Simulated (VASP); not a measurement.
VASP runs on LiAsF$_{6}$ (space group R-3) share one base input (PBEsol GGA, plane waves, VASP's PBE PAW potentials (set 64)) and change the settings named in each case.

**INCAR**
```
SYSTEM = LiAsF6
PREC = Accurate; ENCUT = 400; LREAL = .False.
LASPH = .True.
EDIFF = 1E-6; NELM = 100; ALGO = Normal
LMAXMIX = 4
ISMEAR = 0; SIGMA = 0.01
GGA = PS
ISIF = 2
LWAVE = .False.; LCHARG = .False.
```

File KPOINTS:
```
Automatic mesh
0
Gamma
4 4 4
0 0 0
```

### POSCAR
```
LiAsF6
1
    2.4744170000     1.4286050000     4.3793780000
   -2.4744170000     1.4286050000     4.3793780000
    0.0000000000    -2.8572110000     4.3793780000
Li As F
1 1 6
Direct
  0.5000000000   0.5000000000   0.5000000000
  0.0000000000   0.0000000000   0.0000000000
  0.8881000000   0.6499770000   0.2292300000
  0.1119000000   0.3500230000   0.7707700000
  0.2292300000   0.8881000000   0.6499770000
  0.7707700000   0.1119000000   0.3500230000
  0.6499770000   0.2292300000   0.8881000000
  0.3500230000   0.7707700000   0.1119000000
```

POTCAR, in this order: Li_sv As F (PBE.64 set). Program: vasp_std.

```
change                                                                                                                                                                                      E(σ→0) (eV/atom)  pressure (GPa)  largest force (eV/Å)
------------------------------------------------------------------------------------------------------------------------------------------------------------------------------------------  ----------------  --------------  --------------------
base run                                                                                                                                                                                             -4.7529          -12.90                 0.224
GGA removed, POTCAR Li_sv As F (LDA.64 set)                                                                                                                                                          -5.0835      (withheld)            (withheld)
GGA_COMPAT = .FALSE., LNONCOLLINEAR = .TRUE., LSORBIT = .TRUE., MAGMOM = 0.0 0.0 0.0 0.0 0.0 0.0 0.0 0.0 0.0 0.0 0.0 0.0 0.0 0.0 0.0 0.0 0.0 0.0 0.0 0.0 0.0 0.0 0.0 0.0, program vasp_ncl           -4.7539          -12.89                 0.224
KPOINTS 1×1×1 Γ-centred mesh                                                                                                                                                                         -4.5789          -12.10                 0.656
```

**Question.** Complete the blanks.

**Answer.** 
- GGA removed, POTCAR Li_sv As F (LDA.64 set), pressure (GPa): -17.35
- GGA removed, POTCAR Li_sv As F (LDA.64 set), largest force (eV/Å): 0.463

Energies of different potentials or functionals have different zeros.  At 400 eV the pressure can carry a Pulay error.

Left out are runs that ran out of time, are held back, or changed the cell or the kind of run, fixed moments of cells without a moment, rows past the twelfth, gaps on odd meshes, pressures of charged cells and columns that move by less than the noise.

The structure comes from a computed database's LiAsF6 entry (R-3); how it stands against other phases isn't given here. The cell was not relaxed at this level, forces remain on its atoms, its lattice was scaled by up to 2.5 %.
